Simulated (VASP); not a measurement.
**LiF (Griceite): structure and properties in VASP**

Wanted: the relaxed cell of LiF (Griceite) and its properties. The steps: relaxing cell and atoms (r2SCAN + rVV10), second relaxation, density, ELF and potential (r2SCAN + rVV10), band structure (r2SCAN + rVV10), density of states (r2SCAN + rVV10), optical spectrum (r2SCAN + rVV10), volume scan with r2SCAN + rVV10, fit for r2SCAN + rVV10 and vibrations at Γ (r2SCAN + rVV10). The start is a cell from a database of measured crystal structures.

Method: r2SCAN with rVV10; plane waves and PAW (Li_sv, F), in VASP 6.6.1.

### Step 1. Set-up

Before any relaxation, the start is as follows. Symmetry: Fm-3m, No. 225, cubic system. The conventional cell has a = 4.028 Å, b = 4.028 Å, c = 4.028 Å, α = 90.00°, β = 90.00°, γ = 90.00°. Li has 6 F at 2.01 Å nearest. Nearest to F lie 6 Li at 2.01 Å. Farther neighbours and most contacts between anions are not listed.

### Step 2. Relaxing cell and atoms (r2SCAN + rVV10)

Properties are meant for the cell that this level of theory prefers, so cell and atoms are relaxed first (ISIF = 3) until forces and stress are small; EDIFFG sets the threshold. r2SCAN adds the kinetic-energy density, costs more than a GGA and is run with LASPH. LUSE_VDW switches on a nonlocal correlation term for dispersion.

INCAR

```
SYSTEM = LiF
PREC = Accurate
ENCUT = 650
EDIFF = 1E-06
NELM = 100
ISMEAR = 0
SIGMA = 0.05
LREAL = .FALSE.
ALGO = Normal
METAGGA = R2SCAN
LUSE_VDW = .TRUE.
IVDW_NL = 2
BPARAM = 11.95
CPARAM = 0.0093
LASPH = .TRUE.
NBANDS = 11
LORBIT = 11
LWAVE = .FALSE.
LCHARG = .FALSE.
KPAR = 2
IBRION = 2
NSW = 60
ISIF = 3
EDIFFG = -0.01
```

POSCAR

```
LiF
1.0
    0.0000000000      2.0140000000      2.0140000000
    2.0140000000      0.0000000000      2.0140000000
    2.0140000000      2.0140000000      0.0000000000
Li F
1 1
Direct
    0.0000000000      0.0000000000      0.0000000000
    0.5000000000      0.5000000000      0.5000000000
```

KPOINTS

```
Automatic mesh
0
Gamma
10 10 10
0 0 0
```

Potentials, in the order of the species: Li_sv and F (PBE family, release 64).

Started as:

```
> mpirun -np 2 vasp_std
```

Log:

```text
[banner, memory and clock lines left out]
running    2 mpi-ranks, on    1 nodes
 distrk:  each k-point on    1 cores,    2 groups
 distr:  one band on    1 cores,    1 groups

 POSCAR found type information on POSCAR LiF
 POSCAR found :  2 types and       2 ions
|                                                                             |
|               ----> ADVICE to this user running VASP <----                  |
|                                                                             |
|     You have switched on vdW-DFT.                                           |
|     This routine was written and supplied by Jiri Klimes. We recommend      |
|     that you carefully read and cite the following publications:            |
|       J. Klimes, D.R. Bowler, A. Michelides                                 |
|          J. Phys.: Cond Matt. 22 022201 (2010)                              |
|       J. Klimes, D.R. Bowler, A. Michelides                                 |
|          Phys. Rev. B. 83, 195131 (2011)                                    |
|     and references therein.                                                 |
|                                                                             |

|                                                                             |
|               ----> ADVICE to this user running VASP <----                  |
|                                                                             |
|     You enforced a specific xc type in the INCAR file but a different       |
|     [... a line on the potential file left out ...]
|     I HOPE YOU KNOW WHAT YOU ARE DOING!                                     |
|                                                                             |

 LDA part: xc-table for (None), standard interpolation
 POSCAR, INCAR and KPOINTS ok, starting setup
 FFT: planning ... GRIDC
 FFT: planning ... GRID_SOFT
 FFT: planning ... GRID
 WAVECAR not read
 entering main loop
       N       E                     dE             d eps       ncg     rms          rms(c)
Total rVV10 correction in eV:      0.2955758    10.0006423
Total rVV10 correction in eV:      0.2955758    10.0006423
DAV:   1     0.340130850840E+02    0.34013E+02   -0.63442E+03  1050   0.111E+03
DAV:   2    -0.132488608272E+02   -0.47262E+02   -0.46293E+02  1157   0.222E+02
DAV:   3    -0.146278609950E+02   -0.13790E+01   -0.13723E+01  1439   0.339E+01
DAV:   4    -0.146447175576E+02   -0.16857E-01   -0.16854E-01  1269   0.368E+00
DAV:   5    -0.146449861562E+02   -0.26860E-03   -0.26859E-03  1415   0.283E-01    0.382E+00
Total rVV10 correction in eV:      0.3096075    10.0006415
Total rVV10 correction in eV:      0.3096075    10.0006415
DAV:   6    -0.115833254548E+02    0.30617E+01   -0.70022E-01  1063   0.664E+00    0.152E+00
Total rVV10 correction in eV:      0.3212724    10.0006415
Total rVV10 correction in eV:      0.3212724    10.0006415
DAV:   7    -0.115797813333E+02    0.35441E-02   -0.48524E-01  1208   0.521E+00    0.120E+00
Total rVV10 correction in eV:      0.3196490    10.0006415
Total rVV10 correction in eV:      0.3196490    10.0006415
DAV:   8    -0.117088134190E+02   -0.12903E+00   -0.10538E+00  1097   0.753E+00    0.254E+00
Total rVV10 correction in eV:      0.3269586    10.0006415
Total rVV10 correction in eV:      0.3269586    10.0006415
DAV:   9    -0.115790196762E+02    0.12979E+00   -0.69938E-01  1112   0.580E+00    0.110E-01
Total rVV10 correction in eV:      0.3267509    10.0006415
Total rVV10 correction in eV:      0.3267509    10.0006415
DAV:  10    -0.115783849215E+02    0.63475E-03   -0.58851E-03  1220   0.889E-01    0.974E-02
Total rVV10 correction in eV:      0.3270843    10.0006415
Total rVV10 correction in eV:      0.3270843    10.0006415
DAV:  11    -0.115784025607E+02   -0.17639E-04   -0.64008E-05  1326   0.101E-01    0.675E-02
Total rVV10 correction in eV:      0.3268922    10.0006415
Total rVV10 correction in eV:      0.3268922    10.0006415
DAV:  12    -0.115783385968E+02    0.63964E-04   -0.54705E-04  1196   0.166E-01    0.574E-03
Total rVV10 correction in eV:      0.3269214    10.0006415
Total rVV10 correction in eV:      0.3269214    10.0006415
DAV:  13    -0.115783395306E+02   -0.93378E-06   -0.57400E-06  1271   0.242E-02
Total rVV10 correction in eV:      0.3269337    10.0006415
Total rVV10 correction in eV:      0.3269337    10.0006415
Total rVV10 correction in eV:      0.3269298    10.0006415
Total rVV10 correction in eV:      0.3269298    10.0006415
   1 F= -.11578340E+02 E0= -.11578340E+02  d E =-.115783E+02
 curvature:   0.00 expect dE= 0.000E+00 dE for cont linesearch  0.000E+00
 trial: gam= 0.00000 g(F)=  0.248E-59 g(S)=  0.136E-01 ort = 0.000E+00 (trialstep = 0.100E+01)
 search vector abs. value=  0.136E-01
 bond charge predicted
       N       E                     dE             d eps       ncg     rms          rms(c)
Total rVV10 correction in eV:      0.3274055    10.0006415
Total rVV10 correction in eV:      0.3274055    10.0006415
DAV:   1    -0.116761675007E+02   -0.97829E-01   -0.16583E+00  1061   0.118E+01    0.238E+00
Total rVV10 correction in eV:      0.3236574    10.0006420
Total rVV10 correction in eV:      0.3236574    10.0006420
DAV:   2    -0.115918043780E+02    0.84363E-01   -0.37115E-01  1157   0.452E+00    0.514E-01
Total rVV10 correction in eV:      0.3236935    10.0006420
Total rVV10 correction in eV:      0.3236935    10.0006420
DAV:   3    -0.115895534411E+02    0.22509E-02   -0.55528E-03  1200   0.833E-01    0.253E-01
Total rVV10 correction in eV:      0.3239042    10.0006420
Total rVV10 correction in eV:      0.3239042    10.0006420
DAV:   4    -0.115885699007E+02    0.98354E-03   -0.76986E-04  1466   0.272E-01    0.302E-02
Total rVV10 correction in eV:      0.3238604    10.0006420
Total rVV10 correction in eV:      0.3238604    10.0006420
DAV:   5    -0.115885609646E+02    0.89361E-05   -0.73767E-05  1208   0.794E-02    0.433E-03
Total rVV10 correction in eV:      0.3238569    10.0006420
Total rVV10 correction in eV:      0.3238569    10.0006420
DAV:   6    -0.115885677346E+02   -0.67700E-05   -0.20914E-06  1373   0.171E-02    0.147E-03
Total rVV10 correction in eV:      0.3238569    10.0006420
Total rVV10 correction in eV:      0.3238569    10.0006420
DAV:   7    -0.115885680025E+02   -0.26794E-06   -0.97320E-08   733   0.299E-03
Total rVV10 correction in eV:      0.3238555    10.0006420
Total rVV10 correction in eV:      0.3238555    10.0006420
Total rVV10 correction in eV:      0.3238544    10.0006420
Total rVV10 correction in eV:      0.3238544    10.0006420
   2 F= -.11588568E+02 E0= -.11588568E+02  d E =-.102285E-01
[...]
3 F= -.11590411E+02 E0= -.11590411E+02  d E =-.120711E-01
 curvature:  -0.75 expect dE=-0.160E-03 dE for cont linesearch -0.160E-03
 ZBRENT: extrapolating
 opt :   1.6643  next Energy=   -11.590577 (dE=-0.122E-01)
 bond charge predicted
       N       E                     dE             d eps       ncg     rms          rms(c)
Total rVV10 correction in eV:      0.3224726    10.0006423
Total rVV10 correction in eV:      0.3224726    10.0006423
DAV:   1    -0.115939319451E+02   -0.35214E-02   -0.63824E-02  1076   0.231E+00    0.466E-01
Total rVV10 correction in eV:      0.3217372    10.0006424
Total rVV10 correction in eV:      0.3217372    10.0006424
DAV:   2    -0.115907438542E+02    0.31881E-02   -0.13993E-02  1157   0.880E-01    0.101E-01
Total rVV10 correction in eV:      0.3217339    10.0006424
Total rVV10 correction in eV:      0.3217339    10.0006424
DAV:   3    -0.115906509291E+02    0.92925E-04   -0.22938E-04  1182   0.167E-01    0.486E-02
Total rVV10 correction in eV:      0.3217708    10.0006424
Total rVV10 correction in eV:      0.3217708    10.0006424
DAV:   4    -0.115906091458E+02    0.41783E-04   -0.24646E-05  1394   0.528E-02    0.594E-03
Total rVV10 correction in eV:      0.3217633    10.0006424
Total rVV10 correction in eV:      0.3217633    10.0006424
DAV:   5    -0.115906084901E+02    0.65567E-06   -0.25245E-06  1167   0.150E-02
Total rVV10 correction in eV:      0.3217630    10.0006424
Total rVV10 correction in eV:      0.3217630    10.0006424
Total rVV10 correction in eV:      0.3217628    10.0006424
Total rVV10 correction in eV:      0.3217628    10.0006424
   4 F= -.11590608E+02 E0= -.11590608E+02  d E =-.122690E-01
 curvature:  -0.78 expect dE=-0.778E-06 dE for cont linesearch -0.778E-06
 trial: gam=-0.00846 g(F)=  0.546E-60 g(S)=  0.994E-06 ort = 0.116E-03 (trialstep = 0.113E+01)
 search vector abs. value=  0.172E-09
 reached required accuracy - stopping structural energy minimisation
```

Elapsed: 54 s, on 2 MPI ranks of Intel Xeon 6975P-C (Granite Rapids), shared host; peak memory 0.4 GiB; 1.8 min of CPU time.

The logs omit lines about the potential files and the build; timing stands in the text.

From OUTCAR (step 2):

```text
ion  position               nearest neighbor table
   1  0.000  0.000  0.000-   2 2.01   2 2.01   2 2.01   2 2.01   2 2.01   2 2.01
   2  0.500  0.500  0.500-   1 2.01   1 2.01   1 2.01   1 2.01   1 2.01   1 2.01

  LATTYP: Found a face centered cubic cell.
 ALAT       =     4.0280000000

 Subroutine GETGRP returns: Found 48 space group operations
 (whereof 48 operations were pure point group operations)

The static configuration has the point symmetry O_h .

 Found     47 irreducible k-points:

   k-points           NKPTS =     47   k-points in BZ     NKDIM =     47   number of bands    NBANDS=     11

   dimension x,y,z NGX =    24 NGY =   24 NGZ =   24
   dimension x,y,z NGXF=    48 NGYF=   48 NGZF=   48

   ENCUT  =  650.0 eV  47.77 Ry    6.91 a.u.   5.92  5.92  5.92*2*pi/ulx,y,z

   NELECT =      10.0000    total number of electrons

 k-points in reciprocal lattice and weights: Automatic mesh
   0.00000000  0.00000000  0.00000000       0.001
   0.10000000  0.00000000  0.00000000       0.008
   0.20000000  0.00000000  0.00000000       0.008
   0.30000000  0.00000000  0.00000000       0.008
   0.40000000  0.00000000  0.00000000       0.008
   0.50000000  0.00000000  0.00000000       0.004
   0.10000000  0.10000000  0.00000000       0.006
   0.20000000  0.10000000  0.00000000       0.024
   0.30000000  0.10000000  0.00000000       0.024
[...]
-0.30000000  0.40000000  0.20000000       0.024
  -0.30000000  0.50000000  0.20000000       0.012

 average (electrostatic) potential at core
       1 -64.9562       2 -81.0021

 E-fermi :  -1.1050

 k-point     1 :       0.0000    0.0000    0.0000
  band No.  band energies     occupation
      1     -43.2354      2.00000
      2     -22.5674      2.00000
      3      -1.3249      2.00000
      4      -1.3249      2.00000
      5      -1.3249      2.00000
      6       9.4041      0.00000
      7      24.6427      0.00000
      8      24.6427      0.00000
      9      24.6427      0.00000
     10      25.4492      0.00000
    ...

 k-point     2 :       0.1000    0.0000    0.0000
  band No.  band energies     occupation
      1     -43.2285      2.00000
      2     -22.5271      2.00000
      3      -1.6225      2.00000
      4      -1.3513      2.00000
      5      -1.3513      2.00000
      6       9.6851      0.00000
      7      21.7794      0.00000
      8      23.6212      0.00000
      9      23.6215      0.00000
     10      26.1117      0.00000
    ...

 k-point     3 :       0.2000    0.0000    0.0000
  band No.  band energies     occupation
      1     -43.2104      2.00000
      2     -22.4189      2.00000
      3      -2.3447      2.00000
      4      -1.4189      2.00000
      5      -1.4189      2.00000
      6      10.2925      0.00000
      7      19.2104      0.00000
      8      22.0446      0.00000
      9      22.0448      0.00000
     10      27.3757      0.00000
    ...

  Total       -0.0037065     -0.0037065     -0.0037065      0.0000000      0.0000000     -0.0000000
  in kB       -0.3831529     -0.3831529     -0.3831529      0.0000000      0.0000000     -0.0000000
  external PRESSURE =      -0.3831529 kB  Pullay stress =       0.0000000 kB

  energy-cutoff  :      650.00
  volume of cell :       15.50
      direct lattice vectors                 reciprocal lattice vectors
     0.000000000  1.978895020  1.978895020    -0.252666258  0.252666258  0.252666258
     1.978895020  0.000000000  1.978895020     0.252666258 -0.252666258  0.252666258
     1.978895020  1.978895020  0.000000000     0.252666258  0.252666258 -0.252666258

 POSITION                                       TOTAL-FORCE (eV/Angst)
 -----------------------------------------------------------------------------------
      1.97890      1.97890      0.00000         0.000000      0.000000     -0.000000
      1.97890      1.97890      1.97890        -0.000000     -0.000000      0.000000
 -----------------------------------------------------------------------------------
    total drift:                                0.000000     -0.000000      0.000000

  FREE ENERGIE OF THE ION-ELECTRON SYSTEM (eV)
  ---------------------------------------------------
  free  energy   TOTEN  =       -11.5906084901 eV

  energy  without entropy=      -11.5906084901  energy(sigma->0) =      -11.59060849

 reached required accuracy - stopping structural energy minimisation

 total charge
# of ion       s       p       d       tot
------------------------------------------
    1        2.016   0.016   0.000   2.032
    2        1.727   4.448   0.000   6.175
--------------------------------------------------
tot          3.743   4.464   0.000   8.207

[... 3 further parts left out ...]
```

CONTCAR:

```
LiF
   1.00000000000000
     0.0000000000000000    1.9788950195340012    1.9788950195340012
     1.9788950195340012    0.0000000000000000    1.9788950195340012
     1.9788950195340012    1.9788950195340012    0.0000000000000000
  Li              F
     1     1
Direct
     0.0000000000000000    0.0000000000000000    1.0000000000000000
     0.5000000000000000    0.5000000000000000    0.5000000000000000
```

The gap is read on the k-mesh alone, so it is an upper bound where the band edges lie off the mesh, and a coarse mesh can show a gap where there is none. The PAW data sets were made with PBE, which is usual practice but a small mismatch for other functionals. The run keeps the 48 symmetry operations of its start, so it cannot find a distortion of lower symmetry.

Relaxation path:

| step | energy less that of the first step (eV) | largest force (eV/Å) | pressure (GPa) | volume (Å³) |
| --- | --- | --- | --- | --- |
| 1 | 0.0000 | 0.0000 | -4.26 | 16.34 |
| 2 | -0.0102 | 0.0000 | -1.87 | 15.83 |
| 3 | -0.0121 | 0.0000 | -0.56 | 15.60 |
| 4 | -0.0123 | 0.0000 | -0.04 | 15.50 |

| conventional cell, symmetrised | before | after | change |
| --- | --- | --- | --- |
| a (Å) | 4.028 | 3.958 | -1.7 % |
| b (Å) | 4.028 | 3.958 | -1.7 % |
| c (Å) | 4.028 | 3.958 | -1.7 % |
| volume (Å³/atom) | 8.17 | 7.75 | -5.1 % |

The relaxed structure:

```xyz
2
Lattice="0.0000 1.9789 1.9789 1.9789 0.0000 1.9789 1.9789 1.9789 0.0000" Properties=species:S:1:pos:R:3 pbc="T T T"
Li    0.0000    0.0000    0.0000
F     1.9789    1.9789    1.9789
```

Numbers from this step:

```
electrons                              : 10
bands                                  : 11
irreducible k-points                   : 47
symmetry operations                    : 48
free energy (TOTEN)                    : -11.59 eV
Fermi energy                           : -1.105 eV
pressure                               : -0.03832 GPa
metallic, judged on the points sampled : no
valence top at k                       : 0, 0, 0
conduction bottom at k                 : 0, 0, 0
least direct gap at k                  : 0, 0, 0
SCF cycles over all ionic steps        : 32
gap on the k-mesh                      : 10.73 eV
least direct gap on the k-mesh         : 10.73 eV
```

It ends with forces that vanish by symmetry and a pressure of -0.04 GPa. The volume lies -5.1 % from that of the database's start, part of which can be the thermal and zero-point expansion of its experiment.

(Part 1 of 6 ends here.)

[Lines on the potential files, build, host, timing and source positions are cut from VASP's logs without a mark.]

[Logs are printed without paths, hosts, clocks, repeated set-up lines and the standing remarks that a program may print on its own settings, such as how far it seeks lower states.]

[Hosts, paths, dates, database ids (printed as entryN), source tags and the programs' standing remarks are cut or masked in the printed files.]

[A measured line is paired with the nearest computed mode of its activity, which favours agreement.]

[In band tables of VASP the shares of atoms and orbitals are scaled to a sum of 1 inside the atoms' spheres.]
